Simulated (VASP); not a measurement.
# ThS2 (Fm-3m) in VASP: single point with HSE06

Aim: the single point of ThS2 with HSE06.

All numbers are computed with VASP 6.6.1; they aren't measurements. Logs are shortened: lines on timing, memory, paths and dates and some standing lists are left out, and cuts for length are marked.

**1. The cell of the first run**

Symmetry: Fm-3m, No. 225, cubic system. The conventional cell has a = 6.676 Å, b = 6.676 Å, c = 6.676 Å, α = 90.00°, β = 90.00°, γ = 90.00°. Th (site symmetry m-3m) has 8 S at 2.89 Å within 3.8 Å. Within 3.8 Å of S (site symmetry -43m) lie 4 Th at 2.89 Å and 6 S at 3.34 Å.

**2. Single point, HSE06**

File POSCAR:

```
ThS2
1.0
    0.0000000000      3.3378280476      3.3378280476
    3.3378280476      0.0000000000      3.3378280476
    3.3378280476      3.3378280476      0.0000000000
Th S
1 2
Direct
    0.0000000000      0.0000000000      0.0000000000
    0.2500000000      0.2500000000      0.2500000000
    0.7500000000      0.7500000000      0.7500000000
```

File INCAR.step1:

```
SYSTEM = ThS2
PREC = Accurate
ENCUT = 400
EDIFF = 1E-5
ISMEAR = 0
SIGMA = 0.05
LREAL = .False.
LASPH = .True.
NELM = 200
ALGO = Normal
ISIF = 2
LWAVE = .True.
LCHARG = .False.
GGA = PE
NBANDS = 19
GGA_COMPAT = .False.
LMAXMIX = 6
```

File INCAR.step2:

```
SYSTEM = ThS2
PREC = Accurate
ENCUT = 400
EDIFF = 1E-6
ISMEAR = 0
SIGMA = 0.05
LREAL = .False.
LASPH = .True.
NELM = 200
ALGO = Normal
ISIF = 2
LWAVE = .False.
LCHARG = .False.
GGA = PE
LHFCALC = .True.
HFSCREEN = 0.2079
PRECFOCK = Normal
ISTART = 1
NBANDS = 19
GGA_COMPAT = .False.
LMAXMIX = 6
```

File KPOINTS:

```
Automatic mesh
0
Gamma
  4 4 4
  0 0 0
```

Potentials or basis: VASP PAW PBE potentials, release 64 (Th, S).

Run with:

```bash
> cat potpaw_PBE.64/Th/POTCAR potpaw_PBE.64/S/POTCAR > POTCAR
> cp INCAR.step1 INCAR
> mpirun -np 1 vasp_std > vasp.out
> cp INCAR.step2 INCAR
> mpirun -np 1 vasp_std > vasp.out
```

OUTCAR:

```text
SYSTEM = ThS2
   PREC = Accurate
   ENCUT = 400
   EDIFF = 1E-6
   ISMEAR = 0
   LREAL = .False.
   LASPH = .True.
   NELM = 200
   ISIF = 2
   GGA = PE
   LHFCALC = .True.
   HFSCREEN = 0.2079
   PRECFOCK = Normal
   ISTART = 1

 ion  position               nearest neighbor table
   1  0.000  0.000  0.000-   3 2.89   3 2.89   3 2.89   2 2.89   3 2.89   2 2.89   2 2.89   2 2.89

   2  0.250  0.250  0.250-   1 2.89   1 2.89   1 2.89   1 2.89
   3  0.750  0.750  0.750-   1 2.89   1 2.89   1 2.89   1 2.89

  LATTYP: Found a face centered cubic cell.
 ALAT       =     6.6756560952

  Lattice vectors:

 A1 = (   0.0000000000,   3.3378280476,   3.3378280476)
 A2 = (   3.3378280476,   0.0000000000,   3.3378280476)
 A3 = (   3.3378280476,   3.3378280476,   0.0000000000)

Analysis of symmetry for initial positions (statically):
=====================================================================
 Subroutine PRICEL returns:
 Original cell was already a primitive cell.

 Routine SETGRP: Setting up the symmetry group for a
 face centered cubic supercell.

 Subroutine GETGRP returns: Found 48 space group operations
 (whereof 48 operations were pure point group operations)
 out of a pool of 48 trial point group operations.

The static configuration has the point symmetry O_h .

Analysis of symmetry for dynamics (positions and initial velocities):
=====================================================================
 Subroutine PRICEL returns:
 Original cell was already a primitive cell.

 Routine SETGRP: Setting up the symmetry group for a
 face centered cubic supercell.

 Subroutine GETGRP returns: Found 48 space group operations
 (whereof 48 operations were pure point group operations)
 out of a pool of 48 trial point group operations.

The dynamic configuration has the point symmetry O_h .

 Subroutine INISYM returns: Found 48 space group operations
 (whereof 48 operations are pure point group operations),
 and found     1 'primitive' translations

----------------------------------------------------------------------------------------

                                     Primitive cell

  volume of cell :      74.3741

  direct lattice vectors                    reciprocal lattice vectors
     0.000000000  3.337828048  3.337828048    -0.149798010  0.149798010  0.149798010
     3.337828048  0.000000000  3.337828048     0.149798010 -0.149798010  0.149798010
     3.337828048  3.337828048  0.000000000     0.149798010  0.149798010 -0.149798010

  length of vectors
     4.720401694  4.720401694  4.720401694     0.259457765  0.259457765  0.259457765

  position of ions in fractional coordinates (direct lattice)
     0.000000000  0.000000000  0.000000000
     0.250000000  0.250000000  0.250000000
     0.750000000  0.750000000  0.750000000

  ion indices of the primitive-cell ions
   primitive index   ion index
                 1           1
                 2           2
                 3           3

----------------------------------------------------------------------------------------

 KPOINTS: Automatic mesh

Automatic generation of k-mesh.
 Grid dimensions read from file:
 generate k-points for:    4    4    4

 Generating k-lattice:

  Cartesian coordinates                     Fractional coordinates (reciprocal lattice)
    -0.037449503  0.037449503  0.037449503     0.250000000  0.000000000  0.000000000
     0.037449503 -0.037449503  0.037449503     0.000000000  0.250000000  0.000000000
     0.037449503  0.037449503 -0.037449503     0.000000000  0.000000000  0.250000000

  Length of vectors
     0.064864441  0.064864441  0.064864441

  Shift w.r.t. Gamma in fractional coordinates (k-lattice)
     0.000000000  0.000000000  0.000000000

 Subroutine IBZKPT returns following result:
 ===========================================

 Found      8 irreducible k-points:

 Following reciprocal coordinates:
            Coordinates               Weight
  0.000000  0.000000  0.000000      1.000000
  0.250000  0.000000  0.000000      8.000000
  0.500000  0.000000  0.000000      4.000000
  0.250000  0.250000  0.000000      6.000000
  0.500000  0.250000  0.000000     24.000000
 -0.250000  0.250000  0.000000     12.000000
  0.500000  0.500000  0.000000      3.000000
 -0.250000  0.500000  0.250000      6.000000
   k-points           NKPTS =      8   k-points in BZ     NKDIM =     64   number of bands    NBANDS=     19
   number of dos      NEDOS =    301   number of ions     NIONS =      3
   total plane-waves  NPLWV =  32768
   dimension x,y,z NGX =    32 NGY =   32 NGZ =   32
   dimension x,y,z NGXF=    64 NGYF=   64 NGZF=   64
   ions per type =               1   2
   NGX,Y,Z   is equivalent  to a cutoff of  11.27, 11.27, 11.27 a.u.
   NGXF,Y,Z  is equivalent  to a cutoff of  22.54, 22.54, 22.54 a.u.
 SYSTEM =  ThS2
   PREC   = accura    normal or accurate (medium, high low for compatibility)
   ISTART =      1    job   : 0-new  1-cont  2-samecut
   ICHARG =      0    charge: 1-file 2-atom 10-const
   ISPIN  =      1    spin polarized calculation?
   LNONCOLLINEAR =      F non collinear calculations
   LSORBIT =      F    spin-orbit coupling
   LASPH  =      T    aspherical Exc in radial PAW
   ENCUT  =  400.0 eV  29.40 Ry    5.42 a.u.   7.70  7.70  7.70*2*pi/ulx,y,z
   NELM   =    200;   NELMIN=  2; NELMDL=  0     # of ELM steps
   EDIFF  = 0.1E-05   stopping-criterion for ELM
   LREAL  =      F    real-space projection
   EDIFFG = 0.1E-04   stopping-criterion for IOM
   NSW    =      0    number of steps for IOM
   IBRION =     -1    ionic relax: 0-MD 1-quasi-New 2-CG
   NFREE  =      0    steps in history (QN), initial steepest desc. (CG)
   ISIF   =      2    stress and relaxation
   ISYM   =      3    0-nonsym 1-usesym 2-fastsym
   POTIM  = 0.5000    time-step for ionic-motion
   TEBEG  =    0.0;   TEEND  =   0.0 temperature during run
   PSTRESS=    0.0 pullay stress
   NELECT =      24.0000    total number of electrons
   NUPDOWN=      -1.0000    fix difference up-down
   EMIN   =  10.00;   EMAX   =-10.00  energy-range for DOS
   EFERMI =   0.00;   METHOD = LEGACY
   ISMEAR =     0;   SIGMA  =   0.05  broadening in eV -4-tet -1-fermi 0-gaus
   EFERMI_NEDOS =   21; number of points for ismear=-14 and -15
   IALGO  =     38    algorithm
   IMIX   =      1    mixing-type and parameters
     AMIX     =   0.40;   BMIX     =  1.00
     AMIX_MAG =   1.60;   BMIX_MAG =  1.00
  volume/ion in A,a.u.               =      24.79       167.30
  Fermi-wavevector in a.u.,A,eV,Ry     =   1.122892  2.121958 17.155399  1.260886
  Thomas-Fermi vector in A             =   2.259555
   LORBIT       =      0    0 simple, 1 ext, 2 COOP (PROOUT), +10 PAW based schemes
   GGA     = PE    functional components
   LHFCALC =     T    Hartree Fock is set to
   PRECFOCK=normal    Normal, Fast or Accurate (Low or Medium for compatibility)
   ENCUT4O =  -1.0   cutoff for four orbital integrals eV
   NKREDX  =     1    reduce k-point grid by
   NKREDY  =     1    reduce k-point grid by
   NKREDZ  =     1    reduce k-point grid by
   AEXX    =    0.2500 exact exchange contribution
   HFSCREEN=    0.2079 screening length (either q_TF or 0.3 A-1)
   HFSCREENC=   0.2079 screening length for correlation (either q_TF or 0.3 A-1)
   ENCUTFOCK=  -1.0 apply spherical cutoff to Coloumb kernel
   IVDW    =     0    specifies the selected vdW correction
   LEPSILON=     F    determine dielectric tensor
   LRPA    =     F    only Hartree local field effects (RPA)
 non-spin polarized calculation
 Gauss-broadening in eV      SIGMA  =   0.05
  energy-cutoff  :      400.00
  volume of cell :       74.37
 maximum number of plane-waves:      1363
 NGX is ok and might be reduce to    32
  NGX = 24; NGY = 24; NGZ = 24

 number of electron      23.9999999 magnetization

 Free energy of the ion-electron system (eV)
  ---------------------------------------------------
  ext. energy  EPLUGINS =         0.00000000
  ---------------------------------------------------
  free energy    TOTEN  =       -26.05304521 eV

  energy without entropy =      -26.05304521  energy(sigma->0) =      -26.05304521

 E-fermi :   4.5261     XC(G=0):  -8.1389

 val. band max:        4.2425837166   @ k =   0.5000   0.5000   0.0000
 cond. band min:       7.5615334420   @ k =   0.0000   0.0000   0.0000
 fundamental gap:      3.3189497254
 Fermi energy:         4.5260559613

 k-point     1 :       0.0000    0.0000    0.0000
  band No.  band energies     occupation
      1     -36.7245      2.00000
      2     -13.4491      2.00000
      3     -13.4491      2.00000
      4     -13.4491      2.00000
      5      -9.3540      2.00000
      6      -7.1658      2.00000
[... 11 lines left out ...]
     18      10.1439      0.00000
     19      10.4482      0.00000

 k-point     2 :       0.2500    0.0000    0.0000
  band No.  band energies     occupation
      1     -36.7196      2.00000
      2     -13.8265      2.00000
      3     -13.4830      2.00000
      4     -13.4830      2.00000
      5      -8.6729      2.00000
      6      -7.4593      2.00000
[... 11 lines left out ...]
     18       9.7555      0.00000
     19      10.1590      0.00000

 k-point     3 :       0.5000    0.0000    0.0000
  band No.  band energies     occupation
      1     -36.7146      2.00000
      2     -14.1261      2.00000
      3     -13.5165      2.00000
      4     -13.5165      2.00000
      5      -8.4851      2.00000
      6      -7.1545      2.00000
[... 11 lines left out ...]
     18       9.7674      0.00000
     19      10.2317      0.00000

 k-point     4 :       0.2500    0.2500    0.0000
  band No.  band energies     occupation
      1     -36.7179      2.00000
      2     -13.8744      2.00000
      3     -13.5311      2.00000
      4     -13.5311      2.00000
      5      -8.3028      2.00000
      6      -7.6894      2.00000
[... 11 lines left out ...]
     18       9.7615      0.00000
     19      10.0052      0.00000

 k-point     5 :       0.5000    0.2500    0.0000
  band No.  band energies     occupation
      1     -36.7130      2.00000
      2     -14.0527      2.00000
      3     -13.7067      2.00000
      4     -13.5639      2.00000
      5      -7.9750      2.00000
      6      -7.4625      2.00000
[... 11 lines left out ...]
     18       9.7236      0.00000
     19       9.8405      0.00000

 k-point     6 :      -0.2500    0.2500    0.0000
  band No.  band energies     occupation
      1     -36.7146      2.00000
      2     -13.9501      2.00000
      3     -13.7369      2.00000
      4     -13.5165      2.00000
      5      -7.9926      2.00000
      6      -7.6326      2.00000
[... 11 lines left out ...]
     18       9.7125      0.00000
     19       9.8559      0.00000

 k-point     7 :       0.5000    0.5000    0.0000
  band No.  band energies     occupation
      1     -36.7113      2.00000
      2     -14.1987      2.00000
      3     -13.6105      2.00000
      4     -13.6105      2.00000
      5      -8.1084      2.00000
      6      -7.1472      2.00000
[... 11 lines left out ...]
     18      10.0126      0.00000
     19      10.0126      0.00000

 k-point     8 :      -0.2500    0.5000    0.2500
  band No.  band energies     occupation
      1     -36.7113      2.00000
      2     -13.9262      2.00000
      3     -13.9262      2.00000
      4     -13.6127      2.00000
      5      -7.6028      2.00000
      6      -7.6028      2.00000
[... 11 lines left out ...]
     18       9.5365      0.00000
     19       9.7298      0.00000

------------------------ aborting loop because EDIFF is reached ----------------------------------------

  FORCE on cell =-STRESS in cart. coord.  units (eV):
  Direction    XX          YY          ZZ          XY          YZ          ZX
  --------------------------------------------------------------------------------------
  -------------------------------------------------------------------------------------
  Total       -0.4038366     -0.4038366     -0.4038366     -0.0000000     -0.0000000      0.0000000
  in kB       -8.6995019     -8.6995019     -8.6995019     -0.0000000     -0.0000000      0.0000000
  external PRESSURE =      -8.6995019 kB  Pullay stress =       0.0000000 kB

 VOLUME and BASIS-vectors are now :
 -----------------------------------------------------------------------------
  energy-cutoff  :      400.00
  volume of cell :       74.37
      direct lattice vectors                 reciprocal lattice vectors
     0.000000000  3.337828048  3.337828048    -0.149798010  0.149798010  0.149798010
     3.337828048  0.000000000  3.337828048     0.149798010 -0.149798010  0.149798010
     3.337828048  3.337828048  0.000000000     0.149798010  0.149798010 -0.149798010

 POSITION                                       TOTAL-FORCE (eV/Angst)
 -----------------------------------------------------------------------------------
      0.00000      0.00000      0.00000         0.000000      0.000000     -0.000000
      1.66891      1.66891      1.66891        -0.000000      0.000000     -0.000000
      5.00674      5.00674      5.00674         0.000000     -0.000000      0.000000
 -----------------------------------------------------------------------------------
    total drift:                                0.000000     -0.000000     -0.000000

  FREE ENERGIE OF THE ION-ELECTRON SYSTEM (eV)
  ---------------------------------------------------
  free  energy   TOTEN  =       -26.0530452134 eV

  energy  without entropy=      -26.0530452134  energy(sigma->0) =      -26.05304521
```

It took 24 min on 1 thread of Intel Xeon 8259CL, shared host; peak memory 0.3 GiB.

Results:

* Free energy: -26.0530 eV
* Pressure: -0.9 GPa
* Band gap on the k mesh: 3.32 eV (least direct gap 3.34 eV)

Caveat: the PAW data sets were made with another functional, which shifts forces and pressure a little; spin-orbit coupling is left out, which moves the levels of the heavy elements. A k mesh can miss the band edges.
